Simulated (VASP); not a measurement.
OSZICAR of a VASP run on SnS2 (1T layered):

OSZICAR:
```
       N       E                     dE             d eps       ncg     rms          rms(c)
DAV:   1    -0.116670345257E+04   -0.11667E+04   -0.11287E+04   136   0.152E+03
DAV:   2    -0.134984894636E+04   -0.18315E+03   -0.18106E+03   160   0.385E+02
DAV:   3    -0.136850917548E+04   -0.18660E+02   -0.18335E+02   167   0.116E+02
DAV:   4    -0.136913871785E+04   -0.62954E+00   -0.62910E+00   173   0.236E+01
DAV:   5    -0.157555904822E+02    0.13534E+04   -0.85722E+00   173   0.439E+01    0.864E+00
DAV:   6    -0.148885106807E+02    0.86708E+00   -0.23958E+00   186   0.129E+01    0.694E+00
DAV:   7    -0.149224867961E+02   -0.33976E-01   -0.61679E-01   157   0.493E+00    0.484E+00
DAV:   8    -0.149267087236E+02   -0.42219E-02   -0.49771E-02   156   0.151E+00    0.309E+00
DAV:   9    -0.149210462594E+02    0.56625E-02   -0.13536E-02   172   0.971E-01    0.167E+00
DAV:  10    -0.149208432278E+02    0.20303E-03   -0.48757E-03   155   0.417E-01    0.899E-01
DAV:  11    -0.149208800092E+02   -0.36781E-04   -0.42973E-04   171   0.159E-01    0.513E-01
DAV:  12    -0.149209378160E+02   -0.57807E-04   -0.20471E-04   154   0.118E-01    0.284E-01
DAV:  13    -0.149210113224E+02   -0.73506E-04   -0.92590E-05   155   0.703E-02    0.149E-01
DAV:  14    -0.149210571928E+02   -0.45870E-04   -0.23442E-05   148   0.358E-02    0.791E-02
DAV:  15    -0.149210822821E+02   -0.25089E-04   -0.10149E-05   147   0.235E-02    0.416E-02
DAV:  16    -0.149210957791E+02   -0.13497E-04   -0.46243E-06   146   0.154E-02    0.221E-02
DAV:  17    -0.149211027396E+02   -0.69605E-05   -0.18961E-06   102   0.996E-03    0.128E-02
DAV:  18    -0.149211062864E+02   -0.35467E-05   -0.96071E-07   110   0.732E-03    0.733E-03
DAV:  19    -0.149211080777E+02   -0.17914E-05   -0.41748E-07   103   0.492E-03    0.442E-03
DAV:  20    -0.149211089688E+02   -0.89106E-06   -0.18581E-07    78   0.332E-03
   1 F= -.14921109E+02 E0= -.14921109E+02  d E =-.448370E-11
```

Q: Which electronic solver shows in the log?

A: It is blocked Davidson (ALGO = Normal, or the opening steps of other solvers). The INCAR had ALGO = Normal.

Q: Can the final energy be trusted as converged?

A: Self-consistency was reached. It stopped with EDIFF = 1E-6, NELM = 100 (HSE06 screened hybrid, plane waves, VASP's PBE PAW potentials (set 64)).

The compound is SnS2 in the 1T layered structure. The cell was not relaxed at this level. The k-mesh is coarse (spacing up to 0.97 per Å, 2π included), so the numbers may not be converged in it.
